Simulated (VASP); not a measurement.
OSZICAR of a VASP run on SrTe (rock salt):

OSZICAR:
```
       N       E                     dE             d eps       ncg     rms          rms(c)
DAV:   1     0.338258205845E+02    0.33826E+02   -0.70141E+03   480   0.117E+03
DAV:   2    -0.433850224240E+02   -0.77211E+02   -0.73159E+02   548   0.210E+02
DAV:   3    -0.484225812393E+02   -0.50376E+01   -0.50030E+01   724   0.474E+01
DAV:   4    -0.486462515828E+02   -0.22367E+00   -0.22313E+00   712   0.949E+00
DAV:   5    -0.486514114430E+02   -0.51599E-02   -0.51595E-02   664   0.145E+00    0.113E+01
DAV:   6    -0.446336300136E+02    0.40178E+01   -0.19121E+00   708   0.892E+00    0.790E+00
DAV:   7    -0.451584863207E+02   -0.52486E+00   -0.82981E-01   672   0.899E+00    0.129E+00
DAV:   8    -0.453228917085E+02   -0.16441E+00   -0.61719E-01   588   0.620E+00    0.242E+00
DAV:   9    -0.441388575619E+02    0.11840E+01   -0.26383E-01   480   0.544E+00    0.165E+00
DAV:  10    -0.442504124125E+02   -0.11155E+00   -0.36791E-02   612   0.234E+00    0.578E-01
DAV:  11    -0.444879869240E+02   -0.23757E+00   -0.25779E-01   484   0.510E+00    0.114E+00
DAV:  12    -0.445163160003E+02   -0.28329E-01   -0.21505E-02   568   0.160E+00    0.581E-01
DAV:  13    -0.445570084291E+02   -0.40692E-01   -0.11665E-02   492   0.119E+00    0.479E-01
DAV:  14    -0.445544690349E+02    0.25394E-02   -0.33524E-04   732   0.129E-01    0.540E-01
DAV:  15    -0.445625745407E+02   -0.81055E-02   -0.25793E-03   528   0.496E-01    0.214E-01
DAV:  16    -0.445701827187E+02   -0.76082E-02   -0.25777E-03   496   0.652E-01    0.102E-01
DAV:  17    -0.445709465143E+02   -0.76380E-03   -0.49644E-04   564   0.267E-01    0.125E-01
DAV:  18    -0.445708277357E+02    0.11878E-03   -0.20356E-04   644   0.106E-01    0.847E-02
DAV:  19    -0.445707900719E+02    0.37664E-04   -0.39765E-05   584   0.700E-02    0.703E-02
DAV:  20    -0.445708259199E+02   -0.35848E-04   -0.32890E-05   600   0.683E-02    0.493E-02
DAV:  21    -0.445708309455E+02   -0.50256E-05   -0.16368E-05   832   0.407E-02    0.356E-02
DAV:  22    -0.445708116862E+02    0.19259E-04   -0.10333E-05   568   0.362E-02    0.247E-02
DAV:  23    -0.445708175835E+02   -0.58972E-05   -0.21667E-05   700   0.321E-02    0.109E-02
DAV:  24    -0.445708177813E+02   -0.19784E-06   -0.34803E-06   656   0.145E-02    0.136E-02
DAV:  25    -0.445708179025E+02   -0.12117E-06   -0.41585E-07   708   0.457E-03    0.107E-02
DAV:  26    -0.445708177498E+02    0.15271E-06   -0.16582E-08   388   0.156E-03    0.893E-03
DAV:  27    -0.445708177569E+02   -0.70856E-08   -0.77614E-08   408   0.351E-03
   1 F= -.44570818E+02 E0= -.44570818E+02  d E =-.556219E-17
```

Q: Which electronic solver shows in the log?

A: It is blocked Davidson (ALGO = Normal, or the opening steps of other solvers). The INCAR had ALGO = Normal.

Q: Can the final energy be trusted as converged?

A: Self-consistency was reached. It stopped with EDIFF = 1E-7, NELM = 100 (r2SCAN meta-GGA, plane waves, VASP's PBE PAW potentials (set 64)).

The compound is SrTe in the rock salt structure. This cell is one point of a volume scan, at 1.06 of the reference volume.
